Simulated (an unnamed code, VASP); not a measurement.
# Ta2WCS2F2 (2H-WS2 under Ta2CF2 MXene, AA'): VASP beside the unnamed code, part 2 of 2

Wanted: the spread between two codes on one cell, functional and k mesh. The cell is taken from a series of runs on this material, whose earlier steps may have relaxed, scaled, displaced or heated it; both programs get it as it stands.

VASP 6.6.1 and the unnamed code.

So far: The starting structure; VASP: single point, PBE with D3(BJ).

**3. The unnamed code: single point, PBE with D3(BJ)**

Level of this step: the unnamed code beside VASP: Kohn-Sham DFT, plane waves, PBE with D3(BJ) (unnamed code).

The unnamed code runs on its default PAW (the set named soft_2) files.

The same cell, functional, mesh and smearing now go to the unnamed code, which takes its cutoff from its data sets.

input.yaml reads:

```yaml
crystal:
  lattice:
    - [3.1735724313, 0.0, 0.0]
    - [-1.5867862157, 2.7483943463, 0.0]
    - [0.0, 0.0, 28.8294066138]
  atoms:
    - { symbol: S, position: [0.3333333333, 0.6666666667, 0.3121812433] }
    - { symbol: W, position: [0.0, 0.0, 0.3666634704] }
    - { symbol: S, position: [0.3333333333, 0.6666666667, 0.421015936] }
    - { symbol: F, position: [0.0, 0.0, 0.5144003906] }
    - { symbol: Ta, position: [0.6666666667, 0.3333333333, 0.5627567943] }
    - { symbol: C, position: [0.3333333333, 0.6666666667, 0.600841744] }
    - { symbol: Ta, position: [0.0, 0.0, 0.6388286526] }
    - { symbol: F, position: [0.6666666667, 0.3333333333, 0.6878187567] }
kpoints:
  mp_grid: { grid: [18, 18, 1] }
  band_path:
    path: [[0, 0, 0], [0.5, 0, 0], [0.33333333, 0.33333333, 0], [0, 0, 0]]
    npoints: 16
hamiltonian:
  xc: pbe
  dispersion: d3bj
scf:
  occupations: { method: fermi_dirac, width: 0.05 }
  convergence: { dr2_threshold: 1.0e-10 }
efield:
  axis: 3
  dipole_correction: true
  ramp_position: 0.97
  ramp_width: 0.06
  amplitude: 0
output:
  dos: { projected: true, e_range: [-6, 5] }
  bader: true
  write_potential: true
  write_density: true
  volumetric_format: npy
  elf: true
```

Command:

```
$ dft run input.yaml --threads 4 --pin off --max-ram 6144MiB --backend cpu --events-out ev --progress --plain --runs-dir out
```

Numbers of over 12 decimals in the logs are rounded to 6 here.

Log:

```text
Engine: dft, aarch64-unknown-linux-gnu
Pseudopotentials: kind: paw
Pseudopotential: S, paw, valence charge 6, recommended cutoff 420 eV (normal), S.paw
Pseudopotential: W, paw, valence charge 14, recommended cutoff 420 eV (normal), W.paw
Pseudopotential: F, paw, valence charge 7, recommended cutoff 420 eV (normal), F.paw
Pseudopotential: Ta, paw, valence charge 13, recommended cutoff 420 eV (normal), Ta.paw
Pseudopotential: C, paw, valence charge 4, recommended cutoff 420 eV (normal), C.paw
Functional definition: PBE
  parameter kappa = 0.804
  parameter beta = 0.066725
  exchange = pbe_x(kappa = kappa, mu = beta*pi^2/3)
  correlation = pbe_c(beta = beta)
Crystal: 8 atoms, lattice volume = 251.457 Å³
Basis set: ecut = 420 eV, 4933 PW (Γ)
Bands: 43, of which v1, the nominal top of the filled ones, is band 35 counted from 1 (34 counted from 0)
Symmetry: 6 space group operations
Space group: P3m1 (ITA 156), of the structure as read, at distance tolerance 6.3e-5 Å
k-points: 37 of 324 (time reversal used)
Non-local potential: S, projectors of the file, l = 0: 2, l = 1: 2, l = 2: 2
Non-local potential: W, projectors of the file, l = 0: 3, l = 1: 2, l = 2: 2, l = 3: 1
Non-local potential: F, projectors of the file, l = 0: 2, l = 1: 2, l = 2: 1
Non-local potential: Ta, projectors of the file, l = 0: 3, l = 1: 2, l = 2: 2, l = 3: 1
Non-local potential: C, projectors of the file, l = 0: 2, l = 1: 2, l = 2: 1
PAW form: soft (Blöchl's): semilocal exchange-correlation on the pseudo side does not see the compensation charge
PAW one-centre angular grid: S, 110 points (default); XC on 64 Gauss nodes
PAW one-centre angular grid: W, 590 points (default); XC on 64 Gauss nodes
PAW one-centre angular grid: F, 110 points (default); XC on 64 Gauss nodes
PAW one-centre angular grid: Ta, 590 points (default); XC on 64 Gauss nodes
PAW one-centre angular grid: C, 110 points (default); XC on 64 Gauss nodes
Initial density: superposition of atomic densities (neutral atoms: chi_scale 0, normalization atom), corrected by the library's trained network
Initial wavefunctions: pseudopotential atomic-orbital guess
Functional: x = pbe(κ = 0.804, μ = 0.219515), c = pbe(β = 0.066725)
SCF iter   1: F=—  HF=-33928.131594 eV  |F-HF|=—  |Δ(HF+E_count)|=         —  Δρ=4.75e-3  dr2=1.58e-1  ethr=1.77e-3  p=0.007 e·Å  D=5.37e-3 V/Å  ΔV_dip=-0.15 eV  dr2_dipole=2.71e-5  V_vac-E_F(+/−)=4.75/4.90 eV  ⟨swp⟩=9.7  Hψ=8328  notcnv=0  defer=7
efield: sawtooth ramp at fractional position 0.9700 (set: `efield.ramp_position`, or a place that a band, a saddle search or an elastic batch's reference lends), width 0.0600; the density the first Hamiltonian is built on has a dipole p = 0.007 e·Å; the dipole correction subtracts the counter field D = 5.37e-3 V/Å, which shifts the + side's vacuum level by -0.15 eV against the − side's; the planar-averaged density in the ramp window peaks in size at 2.3e-5 e/Å³
preconditioner: auto → LDOS  [metal: Δε(μ)=0.072 eV  Ē_g=8.449 eV  σ=0.050 eV  W_gap=0.31  n_scr=20 (ndim 8)  ℏωp=15.2 eV  f_vac=0.533  D(μ)=1.07/eV (n_scr^D=8)  β→1.0]
SCF iter   2: F=—  HF=-33928.164052 eV  |F-HF|=—  |Δ(HF+E_count)|=   3.25e-2  Δρ=5.46e-3  dr2=4.57e-1  ethr=2.26e-4  p=0.019 e·Å  D=1.37e-2 V/Å  ΔV_dip=-0.39 eV  dr2_dipole=8.40e-3  V_vac-E_F(+/−)=3.57/3.97 eV  ⟨swp⟩=4.9  Hψ=4496  notcnv=0  defer=46  recentre
SCF iter   3: F=—  HF=-33928.105086 eV  |F-HF|=—  |Δ(HF+E_count)|=   5.90e-2  Δρ=1.82e-3  dr2=3.96e-2  ethr=2.26e-4  p=0.019 e·Å  D=1.35e-2 V/Å  ΔV_dip=-0.39 eV  dr2_dipole=7.86e-4  V_vac-E_F(+/−)=4.07/4.46 eV  ⟨swp⟩=4.1  Hψ=3376  notcnv=0  defer=24
SCF iter   4: F=—  HF=-33928.102570 eV  |F-HF|=—  |Δ(HF+E_count)|=   2.52e-3  Δρ=1.74e-3  dr2=6.34e-2  ethr=5.65e-5  p=-0.002 e·Å  D=-1.39e-3 V/Å  ΔV_dip=0.04 eV  dr2_dipole=1.64e-2  V_vac-E_F(+/−)=3.89/3.85 eV  ⟨swp⟩=3.7  Hψ=3426  notcnv=0  defer=25
SCF iter   5: F=—  HF=-33928.098169 eV  |F-HF|=—  |Δ(HF+E_count)|=   4.40e-3  Δρ=5.24e-4  dr2=4.26e-3  ethr=5.65e-5  p=0.014 e·Å  D=9.97e-3 V/Å  ΔV_dip=-0.29 eV  dr2_dipole=1.63e-3  V_vac-E_F(+/−)=3.86/4.14 eV  ⟨swp⟩=2.9  Hψ=2665  notcnv=0  defer=25
SCF iter   6: F=—  HF=-33928.097866 eV  |F-HF|=—  |Δ(HF+E_count)|=   3.03e-4  Δρ=4.96e-4  dr2=3.38e-3  ethr=6.09e-6  p=0.004 e·Å  D=2.89e-3 V/Å  ΔV_dip=-0.08 eV  dr2_dipole=4.41e-5  V_vac-E_F(+/−)=3.83/3.91 eV  ⟨swp⟩=2.5  Hψ=2554  notcnv=0  defer=23
SCF iter   7: F=—  HF=-33928.097464 eV  |F-HF|=—  |Δ(HF+E_count)|=   4.02e-4  Δρ=1.45e-4  dr2=8.40e-5  ethr=4.83e-6  p=0.005 e·Å  D=3.78e-3 V/Å  ΔV_dip=-0.11 eV  dr2_dipole=1.44e-6  V_vac-E_F(+/−)=3.82/3.93 eV  ⟨swp⟩=2.0  Hψ=1936  notcnv=0  defer=23
SCF iter   8: F=—  HF=-33928.097485 eV  |F-HF|=—  |Δ(HF+E_count)|=   2.16e-5  Δρ=5.12e-5  dr2=2.64e-5  ethr=1.20e-7  p=0.005 e·Å  D=3.43e-3 V/Å  ΔV_dip=-0.10 eV  dr2_dipole=8.99e-6  V_vac-E_F(+/−)=3.83/3.93 eV  ⟨swp⟩=2.6  Hψ=2396  notcnv=0  defer=23
SCF iter   9: F=—  HF=-33928.097486 eV  |F-HF|=—  |Δ(HF+E_count)|=   9.98e-7  Δρ=1.16e-5  dr2=1.42e-6  ethr=3.77e-8  p=0.005 e·Å  D=3.72e-3 V/Å  ΔV_dip=-0.11 eV  dr2_dipole=5.21e-7  V_vac-E_F(+/−)=3.83/3.94 eV  ⟨swp⟩=2.2  Hψ=1859  notcnv=0  defer=23
SCF iter  10: F=—  HF=-33928.097195 eV  |F-HF|=—  |Δ(HF+E_count)|=   2.92e-4  Δρ=5.58e-6  dr2=1.73e-7  ethr=2.03e-9  p=0.005 e·Å  D=3.67e-3 V/Å  ΔV_dip=-0.11 eV  dr2_dipole=4.81e-8  V_vac-E_F(+/−)=3.83/3.94 eV  ⟨swp⟩=2.0  Hψ=2309  notcnv=0  defer=23
SCF iter  11: F=—  HF=-33928.097195 eV  |F-HF|=—  |Δ(HF+E_count)|=   4.05e-8  Δρ=1.42e-6  dr2=1.65e-8  ethr=2.47e-10  p=0.005 e·Å  D=3.66e-3 V/Å  ΔV_dip=-0.11 eV  dr2_dipole=3.69e-9  V_vac-E_F(+/−)=3.83/3.94 eV  ⟨swp⟩=2.1  Hψ=2286  notcnv=0  defer=23
SCF iter  12: F=—  HF=-33928.097195 eV  |F-HF|=—  |Δ(HF+E_count)|=   1.50e-9  Δρ=4.52e-7  dr2=5.95e-10  ethr=2.36e-11  p=0.005 e·Å  D=3.65e-3 V/Å  ΔV_dip=-0.11 eV  dr2_dipole=2.14e-11  V_vac-E_F(+/−)=3.83/3.94 eV  ⟨swp⟩=2.2  Hψ=2393  notcnv=0  defer=23
SCF iter  13: F=—  HF=-33928.097195 eV  |F-HF|=—  |Δ(HF+E_count)|=  2.47e-10  Δρ=1.54e-7  dr2=1.34e-10  ethr=1.00e-12  p=0.005 e·Å  D=3.65e-3 V/Å  ΔV_dip=-0.11 eV  dr2_dipole=1.12e-11  V_vac-E_F(+/−)=3.83/3.94 eV  ⟨swp⟩=2.6  Hψ=3113  notcnv=0  defer=23
SCF iter  14: F=-33928.097195 eV  HF=-33928.097195 eV  |F-HF|=1.60e-10  |Δ(HF+E_count)|=  6.55e-11  Δρ=5.57e-8  dr2=3.69e-11  ethr=1.00e-12  p=0.005 e·Å  D=3.65e-3 V/Å  ΔV_dip=-0.11 eV  dr2_dipole=7.40e-12  V_vac-E_F(+/−)=3.83/3.94 eV  ⟨swp⟩=9.2  Hψ=4361  notcnv=0
SCF 1 converged in 14 iterations: F = -33928.097195 eV  dr2 = 3.69e-11
  greatest PAW one-centre occupation: 1.000 electrons in one spin orbital (limit 2), on the W atom at site 1 (counted from 0), in its partial waves of l = 0
NSCF: frozen V_eff on 49 k-points
efield: sawtooth ramp at fractional position 0.9700 (kept from the solve that this one continues, or follows in the run), width 0.0600; the density the first Hamiltonian is built on has a dipole p = 0.005 e·Å; the dipole correction subtracts the counter field D = 3.65e-3 V/Å, which shifts the + side's vacuum level by -0.11 eV against the − side's; the planar-averaged density in the ramp window peaks in size at 3.4e-6 e/Å³
WARN: The output density's exchange-correlation potential varies sharply where the density is thin. Do not read a vacuum level from v_tot or v_xc, or from such a field of the output density. On a cell that repeats whose density bears no net charge and no dipole along the vacuum's axis use v_es (v_loc + v_h of the components); under efield.dipole_correction with no amplitude use v_es + v_field, which holds any externa [...]
SCF converged after 14 iterations
Free energy (F): -33928.097195 eV
Harris-Foulkes:  -33928.097195 eV  (|F-HF|=1.60e-10)
Internal energy: -33928.087649 eV  (E = F + TS)
E sigma→0 (E₀):  -33928.092422 eV
Entropy (-TS):   -0.009546 eV (-1.193 meV/atom)
Fermi energy:    4.353803 eV
Dipole field:    D = 0.003649 V/Å  (p = 0.005071 e·Å, saw-weighted, corrected)
Work function:   Φ+ = 3.8329 eV   Φ− = 3.9381 eV
Levels:          The Fermi level and band energies are counted from a zero that moves with the ramp; work functions are not
--- Per-component energies (eV) ---
  E_band       = -1190.304196
  E_kinetic    = 1906.948719
  E_local      = -84013.171269  (includes V_loc(G=0)·N_el)
  E_nonlocal   = 261.359358
  E_hartree    = 41122.731102
  E_xc         = -1108.809052
  E_vxc        = -1090.002404  (∫ρ·V_xc dr)
  E_paw        = -27057.279693  (= ΣΔE_a)
  E_vpaw       = -500.802053  (= ΣTr[D̂ρ^β])
  E_aug_tail   = 0.004375  (compensation charges beyond the density's cutoff)
  E_efield     = 0.000009  (sawtooth field / dipole correction)
  E_vefield    = -0.102235  (∫n·V_field dr)
  E_ewald      = 34962.410759
  E_disp       = -2.281957  (pairwise vdW)
  E_smearing   = -0.009546  (= −TS)
  E_closure    = 0.000000  (closes the sum)
  Σ components = -33928.097195   (vs F -33928.097195, Δ=0.00e0)
--- Band table (eV; the first three rows and the last of 37) ---
  k-point 0: bands = [... 31 lower, 0.9663, 2.5294, 2.6082, 2.6082, 3.6815, 5.0248, 5.4821, 5.4821, ... 4 higher]
  k-point 1: bands = [... 31 lower, 1.1037, 2.4814, 2.5156, 2.6818, 3.6968, 5.1723, 5.4302, 5.4910, ... 4 higher]
  k-point 2: bands = [... 31 lower, 1.2226, 2.1976, 2.4132, 2.8966, 3.7435, 5.1321, 5.2812, 5.3522, ... 4 higher]
  k-point 36: bands = [... 31 lower, 0.1854, 2.5753, 3.1653, 3.6984, 3.7211, 4.4310, 5.8796, 6.3052, ... 4 higher]
--- Bader charges: 8 sites ---
  site symbol  charge [e]  shift [e]
     0      S     -0.6878     0.0025
     1      W      1.3765     0.0049
     2      S     -0.6818     0.0025
     3      F     -0.7791     0.0011
     4     Ta      1.7731     0.0014
     5      C     -2.0042     0.0006
     6     Ta      1.7723     0.0014
     7      F     -0.7689     0.0011
  estimated error of the sums over rays = 6.9e-4 e
```

It took 45 s on 4 threads of Arm Neoverse V1, shared host; peak memory 0.86 GiB.

In the SCF lines HF is the Harris–Foulkes energy and dr2 the Hartree energy of the density residual, in eV; the loop may stop once dr2 is under the threshold and the program's other checks hold. Hψ counts applications of the Hamiltonian.

**4. Differences**

Known differences besides the potentials themselves: the data sets hold 70 valence electrons in the unnamed code (on its default PAW (the set named soft_2) files) and 58 in VASP; the cutoff is 420 eV in the unnamed code and 520 eV in VASP. Total energies have different zeros and are not compared.

The two programs side by side:

```
                                   quantity  unnamed  VASP  difference
 work function, lower of the two faces (eV)    3.83  3.89       -0.06
work function, higher of the two faces (eV)    3.94  3.95       -0.01
```

Where the cell holds vacuum, a pressure given here is an average over it and none of the material.

**5. VASP: single point, PBE, spin-orbit coupling**

A single point takes one fixed geometry, so differences don't come from the geometry; what else differs is listed under the comparison.

INCAR reads:

```
SYSTEM = Ta2WCS2F2
PREC = Accurate
ENCUT = 520
EDIFF = 1E-06
NELM = 200
ISMEAR = -1
SIGMA = 0.05
LREAL = .FALSE.
ALGO = Normal
GGA = PE
LNONCOLLINEAR = .TRUE.
MAGMOM = 0 0 0 0 0 0 0 0 0 0 0 0 0 0 0 0 0 0 0 0 0 0 0 0
NBANDS = 74
GGA_COMPAT = .FALSE.
LASPH = .TRUE.
LSORBIT = .TRUE.
LMAXMIX = 4
LORBIT = 11
LWAVE = .FALSE.
LCHARG = .FALSE.
ISIF = 2
LDIPOL = .TRUE.
IDIPOL = 3
DIPOL = 0.5 0.5 0.517
LVHAR = .TRUE.
NELMDL = -8
KPAR = 2
```

POSCAR reads:

```
Ta2WCS2F2
1.0
    3.1735724313      0.0000000000      0.0000000000
   -1.5867862157      2.7483943463      0.0000000000
    0.0000000000      0.0000000000     28.8294066138
S W F Ta C
2 1 2 2 1
Direct
    0.3333333333      0.6666666667      0.3121812433
    0.3333333333      0.6666666667      0.4210159360
    0.0000000000      0.0000000000      0.3666634704
    0.0000000000      0.0000000000      0.5144003906
    0.6666666667      0.3333333333      0.6878187567
    0.6666666667      0.3333333333      0.5627567943
    0.0000000000      0.0000000000      0.6388286526
    0.3333333333      0.6666666667      0.6008417440
```

KPOINTS reads:

```
Automatic mesh
0
Gamma
12 12 1
0 0 0
```

PAW data sets: S, W, F, Ta_pv and C (PBE family, release 64).

Command:

```
$ mpirun -np 2 vasp_ncl
```

Log:

```text
[... set-up lines as in an earlier step ...]
 entering main loop
       N       E                     dE             d eps       ncg     rms          rms(c)
DAV:   1     0.501187427866E+03    0.50119E+03   -0.28919E+04  5300   0.136E+03
DAV:   2    -0.276628491499E+02   -0.52885E+03   -0.51245E+03  5730   0.351E+02
DAV:   3    -0.759404877850E+02   -0.48278E+02   -0.47493E+02  5568   0.104E+02
DAV:   4    -0.776658023798E+02   -0.17253E+01   -0.17091E+01  6040   0.191E+01
[...]
DAV:  29    -0.695022953593E+02   -0.19265E-05   -0.52380E-08  3040   0.638E-04    0.303E-04
DAV:  30    -0.695022965736E+02   -0.12143E-05   -0.40910E-08  3072   0.644E-04    0.152E-04
DAV:  31    -0.695022972846E+02   -0.71100E-06   -0.19364E-08  2898   0.460E-04
   1 F= -.69502297E+02 E0= -.69497382E+02  d E =-.982990E-02  mag=    -0.0000     0.0000     0.0000
```

Parts of OUTCAR (step 5):

```text
  Total        2.4208900      2.4208900      1.6484987     -0.0000000      0.0000000      0.0000000
  in kB       15.4249041     15.4249041     10.5035479     -0.0000000      0.0000000      0.0000000
  external PRESSURE =      13.7844520 kB  Pullay stress =       0.0000000 kB

 POSITION                                       TOTAL-FORCE (eV/Angst)
 -----------------------------------------------------------------------------------
     -0.00000      1.83226      9.00000         0.000000     -0.000000     -0.054373
     -0.00000      1.83226     12.13764         0.000000     -0.000000     -0.061663
      0.00000      0.00000     10.57069        -0.000000     -0.000000     -0.070926
      0.00000      0.00000     14.82986        -0.000000     -0.000000     -0.068632
      1.58679      0.91613     19.82941        -0.000000      0.000000      0.087649
      1.58679      0.91613     16.22394        -0.000000     -0.000000      0.012199
      0.00000      0.00000     18.41705        -0.000000      0.000000      0.146164
     -0.00000      1.83226     17.32191         0.000000     -0.000000      0.009582
 -----------------------------------------------------------------------------------
    total drift:                               -0.000000      0.000000      0.001425

  FREE ENERGIE OF THE ION-ELECTRON SYSTEM (eV)
  ---------------------------------------------------
  free  energy   TOTEN  =       -69.5022972846 eV

  energy  without entropy=      -69.4924673824  energy(sigma->0) =      -69.49738233

 magnetization (x)
# of ion       s       p       d       tot
------------------------------------------
    1        0.000  -0.000   0.000  -0.000
    2       -0.000   0.000   0.000  -0.000
    3       -0.000  -0.000  -0.000  -0.000
    4       -0.000   0.000   0.000  -0.000
    5        0.000  -0.000   0.000  -0.000
    6        0.000   0.000   0.000   0.000
    7        0.000   0.000   0.000   0.000
    8       -0.000   0.000   0.000  -0.000
--------------------------------------------------
tot         -0.000  -0.000   0.000   0.000

 magnetization (y)
# of ion       s       p       d       tot
------------------------------------------
    1        0.000   0.000   0.000   0.000
    2        0.000   0.000   0.000   0.000
    3        0.000   0.000   0.000   0.000
    4        0.000   0.000   0.000   0.000
    5        0.000   0.000   0.000   0.000
    6        0.000   0.000   0.000   0.000
    7        0.000   0.000   0.000   0.000
    8        0.000   0.000   0.000   0.000
--------------------------------------------------
tot          0.000   0.000   0.000   0.000

 magnetization (z)
# of ion       s       p       d       tot
------------------------------------------
    1       -0.000   0.000   0.000  -0.000
    2        0.000  -0.000   0.000  -0.000
    3       -0.000  -0.000   0.000  -0.000
    4       -0.000   0.000   0.000  -0.000
    5       -0.000   0.000   0.000   0.000
    6        0.000   0.000   0.000   0.000
    7        0.000   0.000  -0.000  -0.000
    8        0.000   0.000   0.000   0.000
--------------------------------------------------
tot         -0.000  -0.000   0.000  -0.000

[... 1 part as in an earlier step ...]

[... 2 further parts left out ...]
[key lines of the parts left out:]
E-fermi :   0.9648
```

**6. The unnamed code: single point, PBE, spin-orbit coupling**

The same cell, functional, mesh and smearing now go to the unnamed code, which takes its cutoff from its data sets.

The cell is taken from a series of runs on this material, whose earlier steps may have relaxed, scaled, displaced or heated it; both programs get it as it stands.

input.yaml: that of step 3 with these lines changed.

```diff
@@ -15,3 +15,3 @@
 kpoints:
-  mp_grid: { grid: [18, 18, 1] }
+  mp_grid: { grid: [12, 12, 1] }
   band_path:
@@ -21,6 +21,9 @@
   xc: pbe
-  dispersion: d3bj
+  pseudopotentials: { kind: paw_fr }
+magnetization:
+  noncollinear: true
+  spin_orbit: true
 scf:
   occupations: { method: fermi_dirac, width: 0.05 }
-  convergence: { dr2_threshold: 1.0e-10 }
+  convergence: { dr2_threshold: 1.0e-09 }
 efield:
@@ -32,4 +35,2 @@
 output:
-  dos: { projected: true, e_range: [-6, 5] }
-  bader: true
   write_potential: true
@@ -37,2 +38 @@
   volumetric_format: npy
-  elf: true
```

Command:

```
$ dft run input.yaml --threads 4 --pin off --max-ram 6144MiB --backend cpu --events-out ev --progress --plain --runs-dir out
```

Log:

```text
[...]
non-collinear run that drives no moment, with spin-orbit: no starting moment large enough to seed its density (crystal.atoms[].spin), no starting occupations that ask for one, no magnetisation constraint and no magnetic field, so the semilocal B_xc is pinned to zero
Crystal: 8 atoms, lattice volume = 251.457 Å³
[...]
k-point 1: bands = [... 66 lower, 2.5176, 2.5191, 2.7304, 2.7310, 3.7171, 3.7185, 5.1833, 5.1979, ... 12 higher]
  k-point 2: bands = [... 66 lower, 2.2446, 2.2447, 3.1793, 3.1807, 3.8075, 3.8112, 4.8453, 4.8785, ... 12 higher]
  k-point 18: bands = [... 66 lower, 3.1411, 3.1434, 3.5754, 3.5980, 3.7728, 3.7968, 4.4186, 4.4500, ... 12 higher]
[key lines of the parts left out:]
SCF converged after 21 iterations
Magnetization: |M| = 0.0000 μB,  M = (+0.0000, +0.0000, +0.0000) μB
Free energy (F): -33995.534864 eV
Fermi energy:    4.317462 eV
Dipole field:    D = 0.005310 V/Å  (p = 0.007379 e·Å, saw-weighted, corrected)
Work function:   Φ+ = 3.8464 eV   Φ− = 3.9994 eV
```

Elapsed: 2.4 min, on 4 threads of Arm Neoverse V1, shared host; peak memory 2.3 GiB.

**7. Side by side**

What differs besides the data sets and the points named for the pairs above, as far as they apply: spin-orbit coupling enters by fully relativistic files in the unnamed code and inside the spheres in VASP; the data sets hold 70 valence electrons in the unnamed code (on its fully relativistic PAW (standard-fr) files) and 58 in VASP. Total energies have different zeros and are not compared.

Both answers:

```csv
quantity,unnamed code,VASP,difference
"work function, lower of the two faces (eV)",3.85,3.95,-0.10
"work function, higher of the two faces (eV)",4.00,4.02,-0.02
```

Where the cell holds vacuum, a pressure given here is an average over it and none of the material.

**8. Summary of results**

```yaml
difference_in_work_function_lower_of_the_two_faces_single_point_pbe_with_d3_bj: -0.055 eV
difference_in_work_function_lower_of_the_two_faces_single_point_pbe_spin_orbit_coupling: -0.10 eV
```

**Reading.** The difference in work function, lower of the two faces is -0.055 eV (single point, PBE with D3(BJ)). The data sets hold unlike numbers of valence electrons (70 in the unnamed code and 58 in VASP), so part of the differences may come from the potentials. How closely two codes agree says nothing of how well the functional describes the real material.

[Lines on the potential files, build, host, timing and source positions are cut from VASP's logs without a mark.]

[Logs are printed without paths, hosts, clocks, repeated set-up lines and the standing remarks that a program may print on its own settings, such as how far it seeks lower states.]

[Hosts, paths, dates, database ids (printed as entryN), source tags and the programs' standing remarks are cut or masked in the printed files.]

[VASP runs that did not converge can be left out without a line of their own.]
